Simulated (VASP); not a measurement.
# Sn3SbN (Pm-3m) in VASP: single point with PBE

Aim: the single point of Sn3SbN with PBE.

Everything below comes from runs of VASP 6.6.1. Logs are shortened: lines on timing, memory, paths and dates and some standing lists are left out, and cuts for length are marked.

## Step 1: The cell of the first run

It takes space group Pm-3m (No. 221, cubic). Conventional cell: a = 4.942 Å, b = 4.942 Å, c = 4.942 Å, α = 90.00°, β = 90.00°, γ = 90.00°. Sb (site symmetry m-3m) has 12 Sn at 3.49 Å and 8 N at 4.28 Å within 4.6 Å. Within 3.3 Å of N (site symmetry m-3m) lie 6 Sn at 2.47 Å. Sn (site symmetry 4/mmm) has 2 N at 2.47 Å within 3.3 Å.

## Step 2: Single point, PBE

Input file INCAR:

```
  PREC = Accurate
  ENCUT = 600
  EDIFF = 1E-6
  ISMEAR = 0
  SIGMA = 0.05
  LREAL = False
  LASPH = True
  NELM = 120
  ALGO = Normal
  ISIF = 2
  LWAVE = False
  LCHARG = False
  GGA = PE
  NBANDS = 34
  GGA_COMPAT = False
```

Input file KPOINTS:

```
Automatic mesh
0
Gamma
  4 4 4
```

Input file POSCAR:

```
Sn3SbN
1.0
    4.9418720737      0.0000000000      0.0000000000
    0.0000000000      4.9418720737      0.0000000000
    0.0000000000      0.0000000000      4.9418720737
Sb N Sn
1 1 3
Direct
    0.0000000000      0.0000000000      0.0000000000
    0.5000000000      0.5000000000      0.5000000000
    0.5000000000      0.5000000000      0.0000000000
    0.5000000000      0.0000000000      0.5000000000
    0.0000000000      0.5000000000      0.5000000000
```

Potentials or basis: VASP PAW PBE potentials, release 64 (Sb, N, Sn_d).

The run is started by

```
$ cat potpaw_PBE.64/Sb/POTCAR potpaw_PBE.64/N/POTCAR potpaw_PBE.64/Sn_d/POTCAR > POTCAR
$ mpirun -np 1 vasp_std > vasp.out
```

OUTCAR:

```text
PREC = Accurate
   ENCUT = 600
   EDIFF = 1E-6
   ISMEAR = 0
   LREAL = False
   LASPH = True
   NELM = 120
   ISIF = 2
   GGA = PE

 ion  position               nearest neighbor table
   1  0.000  0.000  0.000-   3 3.49   4 3.49   5 3.49   4 3.49   5 3.49   3 3.49   5 3.49   5 3.49
                             3 3.49   4 3.49   4 3.49   3 3.49
   2  0.500  0.500  0.500-   3 2.47   4 2.47   5 2.47   3 2.47   4 2.47   5 2.47
   3  0.500  0.500  0.000-   2 2.47   2 2.47   4 3.49   5 3.49   1 3.49   4 3.49   5 3.49   1 3.49
                             4 3.49   4 3.49   1 3.49   5 3.49   5 3.49   1 3.49
   4  0.500  0.000  0.500-   2 2.47   2 2.47   3 3.49   5 3.49   1 3.49   3 3.49   1 3.49   3 3.49
                             5 3.49   3 3.49   1 3.49   5 3.49   1 3.49   5 3.49
   5  0.000  0.500  0.500-   2 2.47   2 2.47   3 3.49   4 3.49   1 3.49   3 3.49   1 3.49   4 3.49
                             1 3.49   1 3.49   3 3.49   4 3.49   3 3.49   4 3.49

  LATTYP: Found a simple cubic cell.
 ALAT       =     4.9418720737

  Lattice vectors:

 A1 = (   4.9418720737,   0.0000000000,   0.0000000000)
 A2 = (   0.0000000000,   4.9418720737,   0.0000000000)
 A3 = (   0.0000000000,   0.0000000000,   4.9418720737)

Analysis of symmetry for initial positions (statically):
=====================================================================
 Subroutine PRICEL returns:
 Original cell was already a primitive cell.

 Routine SETGRP: Setting up the symmetry group for a
 simple cubic supercell.

 Subroutine GETGRP returns: Found 48 space group operations
 (whereof 48 operations were pure point group operations)
 out of a pool of 48 trial point group operations.

The static configuration has the point symmetry O_h .

Analysis of symmetry for dynamics (positions and initial velocities):
=====================================================================
 Subroutine PRICEL returns:
 Original cell was already a primitive cell.

 Routine SETGRP: Setting up the symmetry group for a
 simple cubic supercell.

 Subroutine GETGRP returns: Found 48 space group operations
 (whereof 48 operations were pure point group operations)
 out of a pool of 48 trial point group operations.

The dynamic configuration has the point symmetry O_h .

 Subroutine INISYM returns: Found 48 space group operations
 (whereof 48 operations are pure point group operations),
 and found     1 'primitive' translations

----------------------------------------------------------------------------------------

                                     Primitive cell

  volume of cell :     120.6909

  direct lattice vectors                    reciprocal lattice vectors
[... 83 lines left out ...]
   NFREE  =      0    steps in history (QN), initial steepest desc. (CG)
   ISIF   =      2    stress and relaxation
   ISYM   =      2    0-nonsym 1-usesym 2-fastsym
   POTIM  = 0.5000    time-step for ionic-motion
   TEBEG  =    0.0;   TEEND  =   0.0 temperature during run
   PSTRESS=    0.0 pullay stress
   NELECT =      52.0000    total number of electrons
   NUPDOWN=      -1.0000    fix difference up-down
   EMIN   =  10.00;   EMAX   =-10.00  energy-range for DOS
   EFERMI =   0.00;   METHOD = LEGACY
   ISMEAR =     0;   SIGMA  =   0.05  broadening in eV -4-tet -1-fermi 0-gaus
   EFERMI_NEDOS =   21; number of points for ismear=-14 and -15
   IALGO  =     38    algorithm
   IMIX   =      4    mixing-type and parameters
     AMIX     =   0.40;   BMIX     =  1.00
     AMIX_MAG =   1.60;   BMIX_MAG =  1.00
  volume/ion in A,a.u.               =      24.14       162.89
  Fermi-wavevector in a.u.,A,eV,Ry     =   1.236472  2.336594 20.801459  1.528864
  Thomas-Fermi vector in A             =   2.371080
   LORBIT       =      0    0 simple, 1 ext, 2 COOP (PROOUT), +10 PAW based schemes
   GGA     = PE    functional components
   LHFCALC =     F    Hartree Fock is set to
   AEXX    =    0.0000 exact exchange contribution
   IVDW    =     0    specifies the selected vdW correction
   LEPSILON=     F    determine dielectric tensor
   LRPA    =     F    only Hartree local field effects (RPA)
 non-spin polarized calculation
 Gauss-broadening in eV      SIGMA  =   0.05
  energy-cutoff  :      600.00
  volume of cell :      120.69
 maximum number of plane-waves:      4068
 NGX is ok and might be reduce to    40
   NGX = 19   NGY = 19   NGZ = 19

 number of electron      51.9999976 magnetization

 Free energy of the ion-electron system (eV)
  ---------------------------------------------------
  ext. energy  EPLUGINS =         0.00000000
  ---------------------------------------------------
  free energy    TOTEN  =       -22.12384407 eV

  energy without entropy =      -22.12039605  energy(sigma->0) =      -22.12212006

 E-fermi :   7.4902     XC(G=0): -10.2210

 val. band max:        7.4637340345   @ k =   0.5000   0.0000   0.0000
 cond. band min:       7.5004589230   @ k =   0.5000   0.5000   0.5000
 fundamental gap:      0.0367248886
 Fermi energy:         7.4902181879

 k-point     1 :       0.0000    0.0000    0.0000
  band No.  band energies     occupation
      1     -14.2009      2.00000
      2     -14.1527      2.00000
      3     -14.1527      2.00000
      4     -14.1527      2.00000
      5     -14.1446      2.00000
      6     -14.1446      2.00000
[... 359 lines left out ...]
     33      12.5710      0.00000
     34      12.5710      0.00000

------------------------ aborting loop because EDIFF is reached ----------------------------------------

  FORCE on cell =-STRESS in cart. coord.  units (eV):
  Direction    XX          YY          ZZ          XY          YZ          ZX
  --------------------------------------------------------------------------------------
  -------------------------------------------------------------------------------------
  Total       -1.8625034     -1.8625034     -1.8625034      0.0000000      0.0000000     -0.0000000
  in kB      -24.7248217    -24.7248217    -24.7248217      0.0000000      0.0000000     -0.0000000
  external PRESSURE =     -24.7248217 kB  Pullay stress =       0.0000000 kB

 VOLUME and BASIS-vectors are now :
 -----------------------------------------------------------------------------
  energy-cutoff  :      600.00
  volume of cell :      120.69
      direct lattice vectors                 reciprocal lattice vectors
     4.941872074  0.000000000  0.000000000     0.202352466  0.000000000  0.000000000
     0.000000000  4.941872074  0.000000000     0.000000000  0.202352466  0.000000000
     0.000000000  0.000000000  4.941872074     0.000000000  0.000000000  0.202352466

 POSITION                                       TOTAL-FORCE (eV/Angst)
 -----------------------------------------------------------------------------------
      0.00000      0.00000      0.00000         0.000000      0.000000      0.000000
      2.47094      2.47094      2.47094         0.000000      0.000000      0.000000
      2.47094      2.47094      0.00000         0.000000      0.000000      0.000000
      2.47094      0.00000      2.47094         0.000000      0.000000      0.000000
      0.00000      2.47094      2.47094         0.000000      0.000000      0.000000
 -----------------------------------------------------------------------------------
    total drift:                               -0.000000     -0.000000     -0.000000

  FREE ENERGIE OF THE ION-ELECTRON SYSTEM (eV)
  ---------------------------------------------------
  free  energy   TOTEN  =       -22.1238440709 eV

  energy  without entropy=      -22.1203960452  energy(sigma->0) =      -22.12212006
```

Wall time 64 s (1 thread of Intel Xeon 8481C, shared host); peak memory 0.26 GiB.

What came out:

```yaml
Free_energy: -22.1238 eV
Pressure: -2.5 GPa
Band_gap_on_the_k_mesh: zero (bands 26 and 27 overlap by 0.07 eV)
```

Caveat: semilocal functionals underestimate gaps, and a narrow one can read as zero; spin-orbit coupling is left out, which moves the levels of the heavy elements.

The gap in the log of VASP goes by the Fermi energy; the results here count the filled bands.